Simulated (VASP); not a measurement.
These are LDA (Ceperley-Alder, Perdew-Zunger), VASP's LDA PAW potentials (set 64) (plane waves; VASP 6.6.1) values and carry that method's errors.

VASP ran on this input.

KPOINTS:
```
Automatic mesh
0
Gamma
8 8 8
0 0 0
```

POSCAR:
```
TaS2
1
    1.6688150000     0.9634910000     6.3284130000
   -1.6688150000     0.9634910000     6.3284130000
    0.0000000000    -1.9269820000     6.3284130000
Ta S
1 2
Direct
  0.8465700000   0.8306080000   0.8241470000
  0.4232120000   0.4072800000   0.4203090000
  0.5632220000   0.5951160000   0.5885490000
```

### INCAR
```
# general
SYSTEM =TaS2
PREC   =Accurate
ENCUT  =300
LREAL  =.FALSE.
LASPH  =.TRUE.

# electronic loop
EDIFF  =1E-6
NELM   =100
ALGO   =Normal
LMAXMIX=6

# smearing
ISMEAR =-1
SIGMA  =0.05

# ions
ISIF   =2

# output
LWAVE  =.FALSE.
LCHARG =.FALSE.
```

POTCAR, in this order: Ta_pv S (LDA.64 set). Program: vasp_std.

Output

File OUTCAR:
```
 ion  position               nearest neighbor table
   1  0.847  0.831  0.824-   3 2.40   2 2.48   2 2.48   3 2.51   3 2.51   2 2.52
   2  0.423  0.407  0.420-   1 2.48   1 2.48   1 2.52
   3  0.563  0.595  0.589-   1 2.40   1 2.51   1 2.51
  LATTYP: Found a trigonal (rhomboedric) cell.
 ALAT       =     6.6152905839
 COS(alpha) =     0.8727233694
 Subroutine PRICEL returns:
 Original cell was already a primitive cell.
 Subroutine GETGRP returns: Found  1 space group operations
The static configuration has the point symmetry C_1 .
The dynamic configuration has the point symmetry C_1 .
 Subroutine INISYM returns: Found  1 space group operations
 Subroutine IBZKPT returns following result:
 Found    260 irreducible k-points:

 Following reciprocal coordinates:
            Coordinates               Weight
  0.000000  0.000000  0.000000      1.000000
  0.125000 -0.000000  0.000000      2.000000
 -0.000000  0.125000  0.000000      2.000000
  0.000000  0.000000  0.125000      2.000000
  0.250000 -0.000000  0.000000      2.000000
 -0.000000  0.250000  0.000000      2.000000
  0.000000  0.000000  0.250000      2.000000
...
```

### OSZICAR
```
       N       E                     dE             d eps       ncg     rms          rms(c)
DAV:   1     0.104261620440E+03    0.10426E+03   -0.91825E+03  8072   0.909E+02
DAV:   2    -0.226072262896E+02   -0.12687E+03   -0.12565E+03  9949   0.253E+02
DAV:   3    -0.269851106510E+02   -0.43779E+01   -0.43523E+01 10614   0.494E+01
DAV:   4    -0.270352690802E+02   -0.50158E-01   -0.50123E-01 10438   0.553E+00
DAV:   5    -0.270363209233E+02   -0.10518E-02   -0.10516E-02 10688   0.723E-01    0.196E+01
DAV:   6    -0.256024614897E+02    0.14339E+01   -0.77274E+00  9518   0.174E+01    0.104E+01
DAV:   7    -0.254653062739E+02    0.13716E+00   -0.98430E-01  9567   0.569E+00    0.425E+00
DAV:   8    -0.254380639773E+02    0.27242E-01   -0.16442E-01 10183   0.281E+00    0.755E-01
DAV:   9    -0.254357362715E+02    0.23277E-02   -0.68758E-03  9618   0.642E-01    0.314E-01
DAV:  10    -0.254353957661E+02    0.34051E-03   -0.29762E-03 10397   0.372E-01    0.705E-02
DAV:  11    -0.254353979052E+02   -0.21390E-05   -0.22104E-04  9060   0.100E-01    0.383E-02
DAV:  12    -0.254354016122E+02   -0.37071E-05   -0.39105E-05 10643   0.518E-02    0.131E-02
DAV:  13    -0.254353989174E+02    0.26948E-05   -0.15683E-05  9648   0.278E-02    0.197E-03
DAV:  14    -0.254353989829E+02   -0.65482E-07   -0.62723E-07  5671   0.627E-03
   1 F= -.25435399E+02 E0= -.25423623E+02  d E =-.235517E-01
```

OUTCAR:
```
------------------------ aborting loop because EDIFF is reached ----------------------------------------
  FORCE on cell =-STRESS in cart. coord.  units (eV):
  Direction    XX          YY          ZZ          XY          YZ          ZX
  --------------------------------------------------------------------------------------
  Total       -2.3720501     -2.7785796     -2.4955601      0.1888847      0.1280633      0.7168798
  in kB      -62.2490199    -72.9174547    -65.4902571      4.9568469      3.3607281     18.8128671
  external PRESSURE =     -66.8855772 kB  Pullay stress =       0.0000000 kB
  volume of cell :       61.05
      direct lattice vectors                 reciprocal lattice vectors
     1.668815000  0.963491000  6.328413000     0.299613798  0.172982069  0.052672500
    -1.668815000  0.963491000  6.328413000    -0.299613798  0.172982069  0.052672500
     0.000000000 -1.926982000  6.328413000     0.000000000 -0.345964138  0.052672500
  FREE ENERGIE OF THE ION-ELECTRON SYSTEM (eV)
  ---------------------------------------------------
  free  energy   TOTEN  =       -25.4353989829 eV

  energy  without entropy=      -25.4118473310  energy(sigma->0) =      -25.42362316
```
(Selected blocks of OUTCAR.)

OUTCAR:
```
 val. band max:        4.0322799928   @ k =   0.2500   0.1250  -0.2500

 cond. band min:       4.0369595999   @ k =   0.3750  -0.1250   0.5000


 Fermi energy:         4.0342878038

 k-point     1 :       0.0000    0.0000    0.0000
  band No.  band energies     occupation
      1     -30.3394      2.00000
      2     -30.2433      2.00000
      3     -30.2062      2.00000
      4      -9.9646      2.00000
      5      -8.1777      2.00000
      6      -1.9739      2.00000
      7       1.5854      2.00000
      8       1.6890      2.00000
      9       2.5191      2.00000
     10       2.9743      2.00000
     11       3.5491      1.99988
     12       4.6172      0.00002
     13       6.9062      0.00000
     14       7.1644      0.00000
     15       7.4682      0.00000

 k-point     2 :       0.1250   -0.0000    0.0000
  band No.  band energies     occupation
      1     -30.3309      2.00000
      2     -30.2884      2.00000
      3     -30.2168      2.00000
      4      -9.7418      2.00000
      5      -8.1336      2.00000
      6      -1.6918      2.00000
      7       1.0613      2.00000
      8       1.7896      2.00000
      9       1.9392      2.00000
     10       2.5935      2.00000
     11       3.5740      1.99980
     12       4.5204      0.00012
     13       6.7580      0.00000
     14       7.2631      0.00000
     15       7.4504      0.00000

 k-point     3 :      -0.0000    0.1250    0.0000
  band No.  band energies     occupation
      1     -30.3311      2.00000
      2     -30.2737      2.00000
      3     -30.2308      2.00000
      4      -9.7470      2.00000
      5      -8.1263      2.00000
      6      -1.6963      2.00000
      7       1.0174      2.00000
      8       1.8088      2.00000
      9       2.0475      2.00000
     10       2.4813      2.00000
     11       3.5647      1.99983
     12       4.5556      0.00006
     13       6.8702      0.00000
     14       7.0928      0.00000
     15       7.2355      0.00000
...
```

At this cut-off the stress carries a Pulay error, which pulls relaxed volumes low. Unless said otherwise, spin-orbit coupling is left out, though it shifts the bands of the heavy elements here.

The structure comes from a computed database's TaS2 entry (R3m); how it stands against other phases isn't given here. The cell was not relaxed at this level, atoms are displaced from their ideal sites. The electron count is odd and the run is not spin-polarised, which forces a metal.
